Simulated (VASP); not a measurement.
# CdGeS2 (alpha-NaFeO2 type (invented)) (C2/m) in VASP: relaxation of the atoms with PBE

Aim: the relaxation of the atoms of CdGeS2 (alpha-NaFeO2 type (invented)) with PBE.

All numbers are computed with VASP 6.6.1; they aren't measurements. Logs are shortened: lines on timing, memory, paths and dates and some standing lists are left out, and cuts for length are marked.

### Step 1. The cell of the first run

Symmetry: C2/m, No. 12, monoclinic system. Conventional cell: a = 6.751 Å, b = 3.917 Å, c = 6.647 Å, α = 90.00°, β = 109.79°, γ = 90.00°. Cd (site symmetry 2/m) has 6 S at 2.75 Å within 3.6 Å. Ge (site symmetry 2/m) has 6 S at 2.73 to 2.74 Å within 3.6 Å. S (site symmetry m) has 3 Ge at 2.73 to 2.74 Å and 3 Cd at 2.75 Å within 3.6 Å.

### Step 2. Relaxation of the atoms, PBE (strain xx of +0.005)

Contents of INCAR:

```
  PREC = Accurate
  ENCUT = 520
  EDIFF = 1E-6
  ISMEAR = 0
  SIGMA = 0.01
  LREAL = False
  LASPH = True
  NELM = 60
  ALGO = Normal
  ISIF = 2
  LWAVE = False
  LCHARG = False
  GGA = PE
  IBRION = 2
  NSW = 50
  EDIFFG = -0.002
  KPAR = 4
```

Contents of KPOINTS:

```
regular mesh
0
Gamma
  9 9 9
```

Contents of POSCAR:

```
CdGeS2
1.0
    1.9586935921      1.1252259735      6.2540148065
   -1.9586935921      1.1252259735      6.2540148065
    0.0000000000     -2.2504524523      6.2540147156
Cd Ge S
1 1 2
Direct
    1.0000000000      0.0000000000      0.0000000000
    0.5000000000      0.5000000000      0.5000000000
    0.2492881102      0.2492881102      0.2492881102
    0.7507118898      0.7507118898      0.7507118898
```

Potentials or basis: VASP PAW PBE potentials, release 64 (Cd, Ge_d, S).

The run is started by

```console
cat potpaw_PBE.64/Cd/POTCAR potpaw_PBE.64/Ge_d/POTCAR potpaw_PBE.64/S/POTCAR > POTCAR
mpirun -np 4 vasp_std > vasp.out
```

OUTCAR:

```text
PREC = Accurate
   ENCUT = 520
   EDIFF = 1E-6
   ISMEAR = 0
   LREAL = False
   LASPH = True
   NELM = 60
   ISIF = 2
   GGA = PE
   IBRION = 2
   NSW = 50
   EDIFFG = -0.002

 ion  position               nearest neighbor table
   1  0.000  0.000  0.000-   4 2.75   3 2.75   4 2.75   4 2.75   3 2.75   3 2.75
   2  0.500  0.500  0.500-   3 2.73   4 2.73   3 2.74   3 2.74   4 2.74   4 2.74
   3  0.249  0.249  0.249-   2 2.73   2 2.74   2 2.74   1 2.75   1 2.75   1 2.75
   4  0.751  0.751  0.751-   2 2.73   2 2.74   2 2.74   1 2.75   1 2.75   1 2.75

  LATTYP: Found a base centered monoclinic cell.
 ALAT       =     6.7513568516
 B/A-ratio  =     0.5802370205
 C/A-ratio  =     0.9844829698
 COS(beta)  =    -0.3385872012

  Lattice vectors:

 A1 = (   1.9586935921,   3.3756784258,   0.0000000909)
 A2 = (  -1.9586935921,   3.3756784258,   0.0000000909)
 A3 = (   0.0000000000,  -2.2504524523,   6.2540147156)

Analysis of symmetry for initial positions (statically):
=====================================================================
 Subroutine PRICEL returns:
 Original cell was already a primitive cell.

 Routine SETGRP: Setting up the symmetry group for a
 base centered monoclinic supercell.

 Subroutine GETGRP returns: Found  4 space group operations
 (whereof  4 operations were pure point group operations)
 out of a pool of  4 trial point group operations.

The static configuration has the point symmetry C_2h.

Analysis of symmetry for dynamics (positions and initial velocities):
=====================================================================
 Subroutine PRICEL returns:
 Original cell was already a primitive cell.

 Routine SETGRP: Setting up the symmetry group for a
 base centered monoclinic supercell.

 Subroutine GETGRP returns: Found  4 space group operations
 (whereof  4 operations were pure point group operations)
 out of a pool of  4 trial point group operations.

The dynamic configuration has the point symmetry C_2h.

 Subroutine INISYM returns: Found  4 space group operations
 (whereof  4 operations are pure point group operations),
 and found     1 'primitive' translations

----------------------------------------------------------------------------------------

                                     Primitive cell

  volume of cell :      82.7021

  direct lattice vectors                    reciprocal lattice vectors
     1.958693592  1.125225974  6.254014806     0.255272189  0.148118373  0.053299100
    -1.958693592  1.125225974  6.254014806    -0.255272189  0.148118373  0.053299100
     0.000000000 -2.250452452  6.254014716     0.000000000 -0.296236750  0.053299088

  length of vectors
     6.649459773  6.649459773  6.646595843     0.299906213  0.299906213  0.300993363

  position of ions in fractional coordinates (direct lattice)
     0.000000000  0.000000000  0.000000000
     0.500000000  0.500000000  0.500000000
     0.249288110  0.249288110  0.249288110
     0.750711890  0.750711890  0.750711890

  ion indices of the primitive-cell ions
   primitive index   ion index
                 1           1
                 2           2
                 3           3
                 4           4

----------------------------------------------------------------------------------------

 KPOINTS: regular mesh

Automatic generation of k-mesh.
 Grid dimensions read from file:
 generate k-points for:    9    9    9

 Generating k-lattice:

  Cartesian coordinates                     Fractional coordinates (reciprocal lattice)
     0.028363577  0.016457597  0.005922122     0.111111111  0.000000000  0.000000000
    -0.028363577  0.016457597  0.005922122     0.000000000  0.111111111  0.000000000
     0.000000000 -0.032915194  0.005922121     0.000000000  0.000000000  0.111111111

  Length of vectors
     0.033322913  0.033322913  0.033443707

  Shift w.r.t. Gamma in fractional coordinates (k-lattice)
     0.000000000  0.000000000  0.000000000

 Subroutine IBZKPT returns following result:
 ===========================================

 Found    205 irreducible k-points:

 Following reciprocal coordinates:
            Coordinates               Weight
  0.000000  0.000000  0.000000      1.000000
  0.111111  0.000000 -0.000000      4.000000
  0.222222  0.000000 -0.000000      4.000000
  0.333333 -0.000000 -0.000000      4.000000
  0.444444  0.000000 -0.000000      4.000000
  0.111111  0.111111 -0.000000      2.000000
[... 16 lines left out ...]
 -0.333333  0.333333  0.000000      2.000000
  0.444444  0.444444 -0.000000      2.000000
 [... further k-points ...]
   k-points           NKPTS =    205   k-points in BZ     NKDIM =    205   number of bands    NBANDS=     23
   number of dos      NEDOS =    301   number of ions     NIONS =      4
   total plane-waves  NPLWV = 125000
   dimension x,y,z NGX =    50 NGY =   50 NGZ =   50
   dimension x,y,z NGXF=   100 NGYF=  100 NGZF=  100
   ions per type =               1   1   2
   NGX,Y,Z   is equivalent  to a cutoff of  12.50, 12.50, 12.51 a.u.
   NGXF,Y,Z  is equivalent  to a cutoff of  25.00, 25.00, 25.01 a.u.
 SYSTEM =  unknown system
   PREC   = accura    normal or accurate (medium, high low for compatibility)
   ISTART =      0    job   : 0-new  1-cont  2-samecut
   ICHARG =      2    charge: 1-file 2-atom 10-const
   ISPIN  =      1    spin polarized calculation?
   LNONCOLLINEAR =      F non collinear calculations
   LSORBIT =      F    spin-orbit coupling
   LASPH  =      T    aspherical Exc in radial PAW
   ENCUT  =  520.0 eV  38.22 Ry    6.18 a.u.  12.36 12.36 12.36*2*pi/ulx,y,z
   NELM   =     60;   NELMIN=  2; NELMDL= -5     # of ELM steps
   EDIFF  = 0.1E-05   stopping-criterion for ELM
   LREAL  =      F    real-space projection
   EDIFFG = -.2E-02   stopping-criterion for IOM
   NSW    =     50    number of steps for IOM
   IBRION =      2    ionic relax: 0-MD 1-quasi-New 2-CG
   NFREE  =      1    steps in history (QN), initial steepest desc. (CG)
   ISIF   =      2    stress and relaxation
   ISYM   =      2    0-nonsym 1-usesym 2-fastsym
   POTIM  = 0.5000    time-step for ionic-motion
   TEBEG  =    0.0;   TEEND  =   0.0 temperature during run
   PSTRESS=    0.0 pullay stress
   NELECT =      38.0000    total number of electrons
   NUPDOWN=      -1.0000    fix difference up-down
   EMIN   =  10.00;   EMAX   =-10.00  energy-range for DOS
   EFERMI =   0.00;   METHOD = LEGACY
   ISMEAR =     0;   SIGMA  =   0.01  broadening in eV -4-tet -1-fermi 0-gaus
   EFERMI_NEDOS =   21; number of points for ismear=-14 and -15
   IALGO  =     38    algorithm
   IMIX   =      4    mixing-type and parameters
     AMIX     =   0.40;   BMIX     =  1.00
     AMIX_MAG =   1.60;   BMIX_MAG =  1.00
  volume/ion in A,a.u.               =      20.68       139.53
  Fermi-wavevector in a.u.,A,eV,Ry     =   1.263273  2.387240 21.712975  1.595859
  Thomas-Fermi vector in A             =   2.396638
   LORBIT       =      0    0 simple, 1 ext, 2 COOP (PROOUT), +10 PAW based schemes
   GGA     = PE    functional components
   LHFCALC =     F    Hartree Fock is set to
   AEXX    =    0.0000 exact exchange contribution
   IVDW    =     0    specifies the selected vdW correction
   LEPSILON=     F    determine dielectric tensor
   LRPA    =     F    only Hartree local field effects (RPA)
 conjugate gradient relaxation of ions
 non-spin polarized calculation
 Gauss-broadening in eV      SIGMA  =   0.01
  energy-cutoff  :      520.00
  volume of cell :       82.70
 maximum number of plane-waves:      2246
 NGX is ok and might be reduce to    50
   NGX = 25   NGY = 25   NGZ = 25

--------------------------------------- Ionic step        1  -------------------------------------------

 number of electron      37.9999997 magnetization

 Free energy of the ion-electron system (eV)
  ---------------------------------------------------
  ext. energy  EPLUGINS =         0.00000000
  ---------------------------------------------------
  free energy    TOTEN  =       -14.88346168 eV

  energy without entropy =      -14.88346168  energy(sigma->0) =      -14.88346168

------------------------ aborting loop because EDIFF is reached ----------------------------------------

  FORCE on cell =-STRESS in cart. coord.  units (eV):
  Direction    XX          YY          ZZ          XY          YZ          ZX
  --------------------------------------------------------------------------------------
  -------------------------------------------------------------------------------------
  Total       -0.2235696     -0.0302772     -0.0480789      0.0000000     -0.0185279      0.0000000
  in kB       -4.3311865     -0.5865573     -0.9314258      0.0000000     -0.3589385      0.0000000
  external PRESSURE =      -1.9497232 kB  Pullay stress =       0.0000000 kB

 VOLUME and BASIS-vectors are now :
 -----------------------------------------------------------------------------
  energy-cutoff  :      520.00
  volume of cell :       82.70
      direct lattice vectors                 reciprocal lattice vectors
     1.958693592  1.125225974  6.254014806     0.255272189  0.148118373  0.053299100
    -1.958693592  1.125225974  6.254014806    -0.255272189  0.148118373  0.053299100
     0.000000000 -2.250452452  6.254014716     0.000000000 -0.296236750  0.053299088
[... 153 lines left out ...]
 POSITION                                       TOTAL-FORCE (eV/Angst)
 -----------------------------------------------------------------------------------
      0.00000     -0.00000      0.00000         0.000000      0.000000     -0.000000
      0.00000     -0.00000      9.38102         0.000000      0.000000     -0.000000
      0.00000     -0.00102      4.67371         0.000000     -0.002737      0.001127
      0.00000      0.00102     14.08833         0.000000      0.002737     -0.001127
 -----------------------------------------------------------------------------------
    total drift:                                0.000000      0.000000     -0.000000

  FREE ENERGIE OF THE ION-ELECTRON SYSTEM (eV)
  ---------------------------------------------------
  free  energy   TOTEN  =       -14.8835401873 eV

  energy  without entropy=      -14.8835401873  energy(sigma->0) =      -14.88354019

--------------------------------------- Ionic step        6  -------------------------------------------

 number of electron      37.9999997 magnetization

 Free energy of the ion-electron system (eV)
  ---------------------------------------------------
  ext. energy  EPLUGINS =         0.00000000
  ---------------------------------------------------
  free energy    TOTEN  =       -14.88354127 eV

  energy without entropy =      -14.88354127  energy(sigma->0) =      -14.88354127

 E-fermi :   4.4475     XC(G=0): -10.2465

 val. band max:        4.3682189844   @ k =  -0.2222   0.2222   0.0000
 cond. band min:       4.9607870616   @ k =   0.0000   0.0000   0.4444
 fundamental gap:      0.5925680773
 Fermi energy:         4.4474573690

 k-point     1 :       0.0000    0.0000    0.0000
  band No.  band energies     occupation
      1     -20.3793      2.00000
      2     -20.3782      2.00000
      3     -20.3777      2.00000
      4     -20.3742      2.00000
      5     -20.3739      2.00000
      6      -9.5614      2.00000
[... 15 lines left out ...]
     22       6.7471      0.00000
     23       7.8850      0.00000
[... 575 lines left out ...]
      1     -20.3835      2.00000
      2     -20.3779      2.00000
      3     -20.3777      2.00000
      4     -20.3729      2.00000
      5     -20.3683      2.00000
      6      -8.2544      2.00000
[... 15 lines left out ...]
     22       7.3767      0.00000
     23       8.2649      0.00000

 [... further k-points ...]

------------------------ aborting loop because EDIFF is reached ----------------------------------------

  FORCE on cell =-STRESS in cart. coord.  units (eV):
  Direction    XX          YY          ZZ          XY          YZ          ZX
  --------------------------------------------------------------------------------------
  -------------------------------------------------------------------------------------
  Total       -0.2226992     -0.0350736     -0.0505693      0.0000000     -0.0129491      0.0000000
  in kB       -4.3143233     -0.6794765     -0.9796721      0.0000000     -0.2508611      0.0000000
  external PRESSURE =      -1.9911573 kB  Pullay stress =       0.0000000 kB

 VOLUME and BASIS-vectors are now :
 -----------------------------------------------------------------------------
  energy-cutoff  :      520.00
  volume of cell :       82.70
      direct lattice vectors                 reciprocal lattice vectors
     1.958693592  1.125225974  6.254014806     0.255272189  0.148118373  0.053299100
    -1.958693592  1.125225974  6.254014806    -0.255272189  0.148118373  0.053299100
     0.000000000 -2.250452452  6.254014716     0.000000000 -0.296236750  0.053299088

 POSITION                                       TOTAL-FORCE (eV/Angst)
 -----------------------------------------------------------------------------------
      0.00000     -2.25045      6.25401         0.000000      0.000000      0.000000
      0.00000     -0.00000      9.38102         0.000000      0.000000      0.000000
      0.00000     -0.00122      4.67375         0.000000     -0.001747      0.000428
      0.00000      0.00122     14.08830         0.000000      0.001747     -0.000428
 -----------------------------------------------------------------------------------
    total drift:                                0.000000      0.000000     -0.000000

  FREE ENERGIE OF THE ION-ELECTRON SYSTEM (eV)
  ---------------------------------------------------
  free  energy   TOTEN  =       -14.8835412720 eV

  energy  without entropy=      -14.8835412720  energy(sigma->0) =      -14.88354127

 reached required accuracy - stopping structural energy minimisation
```

Run time: 8.7 min. Hardware: 4 MPI ranks of Intel Xeon Platinum 8488C (Sapphire Rapids), shared host; peak memory 0.68 GiB.

What came out:

- Free energy: -14.8835 eV
- Energy gained by relaxing: 0.0 meV/atom
- Ionic steps: 6
- Pressure after relaxing: -0.2 GPa
- Band gap on the k mesh: 0.59 eV (least direct gap 1.40 eV)

Final structure:
```
CELL_PARAMETERS angstrom
1.95869 1.12523 6.25401
-1.95869 1.12523 6.25401
0.00000 -2.25045 6.25401
ATOMIC_POSITIONS crystal
Cd 0.00000 0.00000 0.00000
Ge 0.50000 0.50000 0.50000
S 0.24893 0.24893 0.24947
S 0.75107 0.75107 0.75053
```

Caveat: the cell differs from its parent crystal (strain xx of +0.005); semilocal functionals underestimate gaps, and a narrow one can read as zero.
